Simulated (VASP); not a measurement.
# Co4Ru (I4/m) in VASP: notebook

Co4Ru is run at these levels: PBE; tasks: single point.

Everything below comes from runs of VASP 6.6.1. Logs are shortened: lines on timing, memory, paths and dates and some standing lists are left out, and cuts for length are marked.

## 1. The cell of the first run

The structure is tetragonal, space group I4/m (No. 87). The conventional cell has a = 5.589 Å, b = 5.589 Å, c = 3.535 Å, α = 90.00°, β = 90.00°, γ = 90.00°. Within 3.3 Å of Co (site symmetry m) lie 9 Co at 2.50 Å and 3 Ru at 2.50 Å. Ru (site symmetry 4/m) has 12 Co at 2.50 Å within 3.3 Å.

## 2. Single point, PBE, collinear spin, ferromagnetic start

Input file INCAR:

```
PREC = Accurate
ENCUT = 600
EDIFF = 1E-6
ISMEAR = 0
SIGMA = 0.1
LREAL = F
LASPH = T
NELM = 200
ALGO = Normal
ISIF = 2
LWAVE = F
LCHARG = T
ISPIN = 2
MAGMOM = 3 3 3 3 0
LORBIT = 11
LMAXMIX = 4
GGA = PE
LELF = T
LVHAR = T
NBANDS = 37
GGA_COMPAT = F
```

Input file KPOINTS:

```
Automatic mesh
0
Gamma
  6 6 6
```

Input file POSCAR:

```
Co4Ru
1.0
   -2.7947187400      2.7947187400      1.7675353300
    2.7947187400     -2.7947187400      1.7675353300
    2.7947187400      2.7947187400     -1.7675353300
Co Ru
4 1
Direct
    0.7000000000      0.9000000000      0.6000000000
    0.9000000000      0.3000000000      0.2000000000
    0.1000000000      0.7000000000      0.8000000000
    0.3000000000      0.1000000000      0.4000000000
    0.5000000000      0.5000000000      0.0000000000
```

Potentials or basis: VASP PAW PBE potentials, release 64 (Co, Ru_pv).

Command:

```
cat potpaw_PBE.64/Co/POTCAR potpaw_PBE.64/Ru_pv/POTCAR > POTCAR
mpirun -np 1 vasp_std > vasp.out
```

OUTCAR:

```text
PREC = Accurate
   ENCUT = 600
   EDIFF = 1E-6
   ISMEAR = 0
   LREAL = F
   LASPH = T
   NELM = 200
   ISIF = 2
   ISPIN = 2
   LORBIT = 11
   GGA = PE

 ion  position               nearest neighbor table
   1  0.700  0.900  0.600-   3 2.50   5 2.50   2 2.50   4 2.50   4 2.50   4 2.50   5 2.50   5 2.50
                             2 2.50   3 2.50   2 2.50   3 2.50
   2  0.900  0.300  0.200-   4 2.50   3 2.50   5 2.50   1 2.50   1 2.50   5 2.50   4 2.50   3 2.50
                             1 2.50   5 2.50   4 2.50   3 2.50
   3  0.100  0.700  0.800-   1 2.50   2 2.50   5 2.50   4 2.50   5 2.50   4 2.50   2 2.50   1 2.50
                             5 2.50   4 2.50   1 2.50   2 2.50
   4  0.300  0.100  0.400-   2 2.50   5 2.50   3 2.50   1 2.50   1 2.50   1 2.50   3 2.50   5 2.50
                             5 2.50   2 2.50   3 2.50   2 2.50
   5  0.500  0.500  0.000-   1 2.50   4 2.50   3 2.50   2 2.50   2 2.50   4 2.50   4 2.50   1 2.50
                             3 2.50   1 2.50   2 2.50   3 2.50

  LATTYP: Found a body centered tetragonal cell.
 ALAT       =     5.5894374800
 C/A-ratio  =     0.6324555329

  Lattice vectors:

 A1 = (  -2.7947187400,   2.7947187400,   1.7675353300)
 A2 = (   2.7947187400,  -2.7947187400,   1.7675353300)
 A3 = (   2.7947187400,   2.7947187400,  -1.7675353300)

Analysis of symmetry for initial positions (statically):
=====================================================================
 Subroutine PRICEL returns:
 Original cell was already a primitive cell.

 Routine SETGRP: Setting up the symmetry group for a
 body centered tetragonal supercell.

 Subroutine GETGRP returns: Found  8 space group operations
 (whereof  8 operations were pure point group operations)
 out of a pool of 16 trial point group operations.

The static configuration has the point symmetry C_4h.

Analysis of symmetry for dynamics (positions and initial velocities):
=====================================================================
 Subroutine PRICEL returns:
 Original cell was already a primitive cell.

 Routine SETGRP: Setting up the symmetry group for a
 body centered tetragonal supercell.

 Subroutine GETGRP returns: Found  8 space group operations
 (whereof  8 operations were pure point group operations)
 out of a pool of 16 trial point group operations.

The dynamic configuration has the point symmetry C_4h.

Analysis of structural, dynamic, and magnetic symmetry:
=====================================================================
 Subroutine PRICEL returns:
 Original cell was already a primitive cell.

 Routine SETGRP: Setting up the symmetry group for a
 body centered tetragonal supercell.

 Subroutine GETGRP returns: Found  8 space group operations
 (whereof  8 operations were pure point group operations)
 out of a pool of 16 trial point group operations.

The overall configuration has the point symmetry C_4h.

 Subroutine INISYM returns: Found  8 space group operations
 (whereof  8 operations are pure point group operations),
 and found     1 'primitive' translations

----------------------------------------------------------------------------------------

                                     Primitive cell

  volume of cell :      55.2210

  direct lattice vectors                    reciprocal lattice vectors
    -2.794718740  2.794718740  1.767535330     0.000000000  0.178908880  0.282879777
     2.794718740 -2.794718740  1.767535330     0.178908880  0.000000000  0.282879777
     2.794718740  2.794718740 -1.767535330     0.178908880  0.178908880  0.000000000

  length of vectors
     4.329559656  4.329559656  4.329559656     0.334707866  0.334707866  0.253015365

  position of ions in fractional coordinates (direct lattice)
     0.700000000  0.900000000  0.600000000
     0.900000000  0.300000000  0.200000000
     0.100000000  0.700000000  0.800000000
     0.300000000  0.100000000  0.400000000
     0.500000000  0.500000000  0.000000000

  ion indices of the primitive-cell ions
   primitive index   ion index
                 1           1
                 2           2
                 3           3
                 4           4
                 5           5

----------------------------------------------------------------------------------------

 KPOINTS: Automatic mesh
[... 49 lines left out ...]
 [... further k-points ...]
   k-points           NKPTS =     36   k-points in BZ     NKDIM =     36   number of bands    NBANDS=     37
   number of dos      NEDOS =    301   number of ions     NIONS =      5
   total plane-waves  NPLWV =  46656
   dimension x,y,z NGX =    36 NGY =   36 NGZ =   36
   dimension x,y,z NGXF=    72 NGYF=   72 NGZF=   72
   ions per type =               4   1
   NGX,Y,Z   is equivalent  to a cutoff of  13.82, 13.82, 13.82 a.u.
   NGXF,Y,Z  is equivalent  to a cutoff of  27.65, 27.65, 27.65 a.u.
 SYSTEM =  unknown system
   PREC   = accura    normal or accurate (medium, high low for compatibility)
   ISTART =      0    job   : 0-new  1-cont  2-samecut
   ICHARG =      2    charge: 1-file 2-atom 10-const
   ISPIN  =      2    spin polarized calculation?
   LNONCOLLINEAR =      F non collinear calculations
   LSORBIT =      F    spin-orbit coupling
   LASPH  =      T    aspherical Exc in radial PAW
   ENCUT  =  600.0 eV  44.10 Ry    6.64 a.u.   8.65  8.65  8.65*2*pi/ulx,y,z
   NELM   =    200;   NELMIN=  2; NELMDL= -5     # of ELM steps
   EDIFF  = 0.1E-05   stopping-criterion for ELM
   LREAL  =      F    real-space projection
   EDIFFG = 0.1E-04   stopping-criterion for IOM
   NSW    =      0    number of steps for IOM
   IBRION =     -1    ionic relax: 0-MD 1-quasi-New 2-CG
   NFREE  =      0    steps in history (QN), initial steepest desc. (CG)
   ISIF   =      2    stress and relaxation
   ISYM   =      2    0-nonsym 1-usesym 2-fastsym
   POTIM  = 0.5000    time-step for ionic-motion
   TEBEG  =    0.0;   TEEND  =   0.0 temperature during run
   PSTRESS=    0.0 pullay stress
   NELECT =      50.0000    total number of electrons
   NUPDOWN=      -1.0000    fix difference up-down
   EMIN   =  10.00;   EMAX   =-10.00  energy-range for DOS
   EFERMI =   0.00;   METHOD = LEGACY
   ISMEAR =     0;   SIGMA  =   0.10  broadening in eV -4-tet -1-fermi 0-gaus
   EFERMI_NEDOS =   21; number of points for ismear=-14 and -15
   IALGO  =     38    algorithm
   IMIX   =      4    mixing-type and parameters
     AMIX     =   0.40;   BMIX     =  1.00
     AMIX_MAG =   1.60;   BMIX_MAG =  1.00
  volume/ion in A,a.u.               =      11.04        74.53
  Fermi-wavevector in a.u.,A,eV,Ry     =   1.583787  2.992923 34.128592  2.508381
  Thomas-Fermi vector in A             =   2.683504
   LORBIT       =     11    0 simple, 1 ext, 2 COOP (PROOUT), +10 PAW based schemes
   GGA     = PE    functional components
   LHFCALC =     F    Hartree Fock is set to
   AEXX    =    0.0000 exact exchange contribution
   IVDW    =     0    specifies the selected vdW correction
   LEPSILON=     F    determine dielectric tensor
   LRPA    =     F    only Hartree local field effects (RPA)
 spin polarized calculation
 Gauss-broadening in eV      SIGMA  =   0.10
  energy-cutoff  :      600.00
  volume of cell :       55.22
 maximum number of plane-waves:      1854
 NGX is ok and might be reduce to    36
   NGX = 17   NGY = 17   NGZ = 17

 number of electron      50.0000000 magnetization      12.0000000

 number of electron      49.9999999 magnetization       4.2041763

 Free energy of the ion-electron system (eV)
  ---------------------------------------------------
  ext. energy  EPLUGINS =         0.00000000
  ---------------------------------------------------
  free energy    TOTEN  =       -36.71409701 eV

  energy without entropy =      -36.67433434  energy(sigma->0) =      -36.69421568

 E-fermi :  11.3295     XC(G=0): -13.7664

 val. band max:       11.3227615862   @ k =  -0.3333  -0.3333   0.1667
 cond. band min:      11.3376337039   @ k =  -0.3333   0.5000  -0.0000
 fundamental gap:      0.0148721177
 Fermi energy:        11.3294755670

 spin component 1

 k-point     1 :       0.0000    0.0000    0.0000
  band No.  band energies     occupation
      1     -31.7733      1.00000
      2     -31.7733      1.00000
      3     -31.7436      1.00000
      4       2.4535      1.00000
      5       6.5406      1.00000
      6       6.6705      1.00000
[... 949 lines left out ...]
     36      21.5716      0.00000
     37      22.1572      0.00000

 [... further k-points ...]

 spin component 2

 k-point     1 :       0.0000    0.0000    0.0000
  band No.  band energies     occupation
      1     -31.7318      1.00000
      2     -31.7318      1.00000
      3     -31.6950      1.00000
      4       2.4759      1.00000
      5       6.8848      1.00000
      6       6.9757      1.00000
[... 949 lines left out ...]
     36      21.8272      0.00000
     37      22.3942      0.00000

 [... further k-points ...]

------------------------ aborting loop because EDIFF is reached ----------------------------------------

  FORCE on cell =-STRESS in cart. coord.  units (eV):
  Direction    XX          YY          ZZ          XY          YZ          ZX
  --------------------------------------------------------------------------------------
  -------------------------------------------------------------------------------------
  Total        1.7066541      1.7066541      1.4863542     -0.0000001      0.0000000      0.0000000
  in kB       49.5167089     49.5167089     43.1249491     -0.0000024      0.0000000      0.0000000
  external PRESSURE =      47.3861223 kB  Pullay stress =       0.0000000 kB

 VOLUME and BASIS-vectors are now :
 -----------------------------------------------------------------------------
  energy-cutoff  :      600.00
  volume of cell :       55.22
      direct lattice vectors                 reciprocal lattice vectors
    -2.794718740  2.794718740  1.767535330     0.000000000  0.178908880  0.282879777
     2.794718740 -2.794718740  1.767535330     0.178908880  0.000000000  0.282879777
     2.794718740  2.794718740 -1.767535330     0.178908880  0.178908880  0.000000000

 POSITION                                       TOTAL-FORCE (eV/Angst)
 -----------------------------------------------------------------------------------
      2.23577      1.11789      1.76754        -0.010284     -0.236758     -0.000000
     -1.11789      2.23577      1.76754         0.236758     -0.010284     -0.000000
      3.91261      0.55894      0.00000        -0.236758      0.010284     -0.000000
      0.55894      1.67683      0.00000         0.010284      0.236758      0.000000
      0.00000      0.00000      1.76754        -0.000000      0.000000      0.000000
 -----------------------------------------------------------------------------------
    total drift:                                0.000000     -0.000000      0.000000

  FREE ENERGIE OF THE ION-ELECTRON SYSTEM (eV)
  ---------------------------------------------------
  free  energy   TOTEN  =       -36.7140970107 eV

  energy  without entropy=      -36.6743343444  energy(sigma->0) =      -36.69421568

 total charge

# of ion       s       p       d       tot
------------------------------------------
    1        0.501   0.548   7.301   8.350
    2        0.501   0.548   7.301   8.350
    3        0.501   0.548   7.301   8.350
    4        0.501   0.548   7.301   8.350
    5        0.429   6.328   5.973  12.730
--------------------------------------------------
tot          2.433   8.519  35.177  46.129

 magnetization (x)

# of ion       s       p       d       tot
------------------------------------------
    1       -0.003  -0.020   1.080   1.057
    2       -0.003  -0.020   1.080   1.057
    3       -0.003  -0.020   1.080   1.057
    4       -0.003  -0.020   1.080   1.057
    5       -0.014  -0.019   0.049   0.015
--------------------------------------------------
tot         -0.026  -0.100   4.369   4.243
```

Wall time 7.4 min (1 thread of Oxide Virtual Turin-like, shared host); peak memory 0.29 GiB.

What came out:

| Property | Result |
| --- | --- |
| Free energy | -36.7141 eV |
| Pressure | 4.7 GPa |
| Largest force | 0.237 eV/Å |
| Net moment | 4.20 μB per cell |
| Site moments | Co +1.06; Ru +0.01 μB |
| Valence electrons inside the program's atomic spheres | Co 8.35; Ru 12.73 |

Forces on the atoms (eV/Å):
```
Co  -0.010 -0.237  0.000
Co   0.237 -0.010  0.000
Co  -0.237  0.010  0.000
Co   0.010  0.237  0.000
Ru   0.000  0.000  0.000
```

Caveat: the cell stands under pressure.

(Part 1 of 2 ends here.)
